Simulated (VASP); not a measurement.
Method: PBE GGA, VASP's PBE PAW potentials (set 64) (plane waves; VASP 6.6.1).

The input files of a VASP run:

INCAR:
```
SYSTEM = BaF2(110) slab
PREC = Normal
ENCUT = 450
EDIFF = 1E-6
NELM = 100
ALGO = Normal
LREAL = Auto
LASPH = .TRUE.
ISMEAR = 0
SIGMA = 0.05
GGA = PE
LMAXMIX = 4
LWAVE = .FALSE.
LCHARG = .FALSE.
NELMIN = 4
LDIPOL = .TRUE.
IDIPOL = 3
DIPOL = 0.5 0.5 0.5
LVHAR = .TRUE.
LORBIT = 11
```

File POSCAR:
```
BaF2(110) slab
4.4466160
  1.0000000670   0.0000000000   0.0000000000
  0.0000000000   1.4142136712   0.0000000000
  0.0000000000   0.0000000000   7.4214849564
Ba F
8 16
Cart
  0.0000000000   0.0000000000   1.9888415490
  0.5000000335   0.7071068356   2.4371681637
  0.0000000000   0.0000000000   2.9655314489
  0.5000000335   0.7071068356   3.4545937418
  0.0000000000   0.0000000000   3.9668912146
  0.5000000335   0.7071068356   4.4559535075
  0.0000000000   0.0000000000   4.9843167928
  0.5000000335   0.7071068356   5.4326434075
  0.5000000335   0.3288232111   1.9678385335
  0.0000000000   0.3518290246   2.4574311628
  0.0000000000   1.0623846465   2.4574311628
  0.5000000335   1.0853904601   1.9678385335
  0.5000000335   0.3547120945   2.9553245604
  0.0000000000   0.3533886835   3.4616892811
  0.0000000000   1.0608249876   3.4616892811
  0.5000000335   1.0595015767   2.9553245604
  0.5000000335   0.3537181520   3.9597956753
  0.0000000000   0.3523947411   4.4661603960
  0.0000000000   1.0618189301   4.4661603960
  0.5000000335   1.0604955191   3.9597956753
  0.5000000335   0.3552778109   4.9640537936
  0.0000000000   0.3782836245   5.4536464229
  0.0000000000   1.0359300467   5.4536464229
  0.5000000335   1.0589358602   4.9640537936
```

KPOINTS:
```
Automatic
0
Gamma
 5 3 1
0 0 0
```

POTCAR, in this order: Ba_sv F (PBE.64 set). Program: vasp_std. Read from the step before: WAVECAR.

Output of the run:

OUTCAR:
```
 ion  position               nearest neighbor table
   1  0.000  0.000  0.268-  10 2.61  11 2.61   9 2.66  12 2.66   9 2.66  12 2.66   2 4.34   2 4.34
                             2 4.34   2 4.34   3 4.34
   2  0.500  0.500  0.328-   9 2.68  12 2.68  11 2.73  10 2.73  10 2.73  11 2.73  13 2.79  16 2.79
                             1 4.34   1 4.34   1 4.34   1 4.34   3 4.51   3 4.51   3 4.51   3 4.51
   3  0.000  0.000  0.400-  14 2.71  15 2.71  13 2.73  16 2.73  13 2.73  16 2.73  10 2.75  11 2.75
                             1 4.34   4 4.42   4 4.42   4 4.42   4 4.42   5 4.45   2 4.51   2 4.51
   4  0.500  0.500  0.465-  13 2.72  16 2.72  15 2.72  14 2.72  14 2.72  15 2.72  17 2.74  20 2.74
                             3 4.42   3 4.42   3 4.42   3 4.42   6 4.45   5 4.47   5 4.47   5 4.47
   5  0.000  0.000  0.535-  18 2.72  19 2.72  17 2.72  20 2.72  17 2.72  20 2.72  14 2.74  15 2.74
                             6 4.42   6 4.42   6 4.42   6 4.42   3 4.45   4 4.47   4 4.47   4 4.47
   6  0.500  0.500  0.600-  17 2.71  20 2.71  19 2.73  18 2.73  18 2.73  19 2.73  21 2.75  24 2.75
                             8 4.34   5 4.42   5 4.42   5 4.42   5 4.42   4 4.45   7 4.51   7 4.51
   7  0.000  0.000  0.672-  22 2.68  23 2.68  21 2.73  24 2.73  21 2.73  24 2.73  18 2.79  19 2.79
                             8 4.34   8 4.34   8 4.34   8 4.34   6 4.51   6 4.51   6 4.51   6 4.51
   8  0.500  0.500  0.732-  21 2.61  24 2.61  23 2.66  22 2.66  22 2.66  23 2.66   7 4.34   7 4.34
                             7 4.34   7 4.34   6 4.34
   9  0.500  0.233  0.265-   1 2.66   1 2.66   2 2.68
  10  0.000  0.249  0.331-   1 2.61   2 2.73   2 2.73   3 2.75
  11  0.000  0.751  0.331-   1 2.61   2 2.73   2 2.73   3 2.75
  12  0.500  0.767  0.265-   1 2.66   1 2.66   2 2.68
  13  0.500  0.251  0.398-   4 2.72   3 2.73   3 2.73   2 2.79
  14  0.000  0.250  0.466-   3 2.71   4 2.72   4 2.72   5 2.74
  15  0.000  0.750  0.466-   3 2.71   4 2.72   4 2.72   5 2.74
  16  0.500  0.749  0.398-   4 2.72   3 2.73   3 2.73   2 2.79
...
```

**OSZICAR**
```
       N       E                     dE             d eps       ncg     rms          rms(c)
DAV:   1    -0.135636852131E+03   -0.13564E+03   -0.11742E-04  2080   0.104E-01    0.788E-03
DAV:   2    -0.135636850923E+03    0.12079E-05   -0.44224E-05  1552   0.221E-02    0.727E-03
DAV:   3    -0.135636848578E+03    0.23451E-05   -0.69224E-06  1528   0.135E-02    0.301E-03
DAV:   4    -0.135636846579E+03    0.19981E-05   -0.16533E-06  1008   0.111E-02    0.171E-03
DAV:   5    -0.135636845027E+03    0.15527E-05   -0.24292E-06  1152   0.134E-02    0.958E-04
DAV:   6    -0.135636844541E+03    0.48531E-06   -0.16053E-06   992   0.935E-03
   1 F= -.13563684E+03 E0= -.13563684E+03  d E =-.657243E-14
```

File OUTCAR:
```
------------------------ aborting loop because EDIFF is reached ----------------------------------------
  FORCE on cell =-STRESS in cart. coord.  units (eV):
  Direction    XX          YY          ZZ          XY          YZ          ZX
  --------------------------------------------------------------------------------------
  Total       -7.7924168     -4.4572261     -5.8981980      0.0000000      0.0000000      0.0000000
  in kB      -13.5296950     -7.7389224    -10.2408305      0.0000000      0.0000000      0.0000000
  external PRESSURE =     -10.5031493 kB  Pullay stress =       0.0000000 kB
  volume of cell :      922.77
      direct lattice vectors                 reciprocal lattice vectors
     4.446616298  0.000000000  0.000000000     0.224890104  0.000000000  0.000000000
     0.000000000  6.288465138  0.000000000     0.000000000  0.159021316  0.000000000
     0.000000000  0.000000000 33.000493751     0.000000000  0.000000000  0.030302577
 POSITION                                       TOTAL-FORCE (eV/Angst)
 -----------------------------------------------------------------------------------
      0.00000      0.00000      8.84361         0.000000      0.000000      0.028850
      2.22331      3.14423     10.83715         0.000000      0.000000     -0.004121
      0.00000      0.00000     13.18658         0.000000      0.000000     -0.033486
      2.22331      3.14423     15.36125         0.000000      0.000000      0.025058
      0.00000      0.00000     17.63924         0.000000      0.000000     -0.025058
      2.22331      3.14423     19.81391         0.000000      0.000000      0.033486
      0.00000      0.00000     22.16334         0.000000      0.000000      0.004121
      2.22331      3.14423     24.15688         0.000000      0.000000     -0.028850
      2.22331      1.46215      8.75022         0.000000      0.009670      0.011822
      0.00000      1.56445     10.92725         0.000000     -0.012088      0.022889
      0.00000      4.72402     10.92725         0.000000      0.012088      0.022889
      2.22331      4.82631      8.75022        -0.000000     -0.009670      0.011822
      2.22331      1.57727     13.14119        -0.000000     -0.016216     -0.001289
      0.00000      1.57138     15.39280         0.000000     -0.008918     -0.008898
      0.00000      4.71708     15.39280         0.000000      0.008918     -0.008898
      2.22331      4.71120     13.14119         0.000000      0.016216     -0.001289
      2.22331      1.57285     17.60769         0.000000      0.008918      0.008898
      0.00000      1.56696     19.85930         0.000000      0.016216      0.001289
      0.00000      4.72150     19.85930         0.000000     -0.016216      0.001289
      2.22331      4.71562     17.60769         0.000000     -0.008918      0.008898
      2.22331      1.57978     22.07324         0.000000      0.012088     -0.022889
      0.00000      1.68208     24.25027         0.000000     -0.009670     -0.011822
      0.00000      4.60638     24.25027         0.000000      0.009670     -0.011822
      2.22331      4.70868     22.07324         0.000000     -0.012088     -0.022889
 -----------------------------------------------------------------------------------
    total drift:                                0.000000      0.000000      0.000000
  FREE ENERGIE OF THE ION-ELECTRON SYSTEM (eV)
  ---------------------------------------------------
  free  energy   TOTEN  =      -135.6368445414 eV

  energy  without entropy=     -135.6368445414  energy(sigma->0) =     -135.63684454

 total charge

# of ion       s       p       d       tot
------------------------------------------
    1        1.997   5.630   0.236   7.863
    2        1.995   5.644   0.208   7.847
    3        1.996   5.645   0.209   7.849
    4        1.996   5.645   0.209   7.849
    5        1.996   5.645   0.209   7.849
    6        1.996   5.645   0.209   7.849
    7        1.995   5.644   0.208   7.847
    8        1.997   5.630   0.236   7.863
    9        1.747   4.350   0.000   6.097
   10        1.748   4.362   0.000   6.110
   11        1.748   4.362   0.000   6.110
   12        1.747   4.350   0.000   6.097
   13        1.747   4.357   0.000   6.104
   14        1.747   4.359   0.000   6.106
   15        1.747   4.359   0.000   6.106
   16        1.747   4.357   0.000   6.104
   17        1.747   4.359   0.000   6.106
   18        1.747   4.357   0.000   6.104
   19        1.747   4.357   0.000   6.104
   20        1.747   4.359   0.000   6.106
   21        1.748   4.362   0.000   6.110
   22        1.747   4.350   0.000   6.097
   23        1.747   4.350   0.000   6.097
   24        1.748   4.362   0.000   6.110
--------------------------------------------------
tot         43.923 114.840   1.723 160.486
```
(Selected blocks of OUTCAR.)

The run did not end as a converged relaxation.  At this cut-off the stress carries a Pulay error, which pulls relaxed volumes low.

The cell is a thin slab with vacuum, built from BaF2 (fluorite): (110) face.
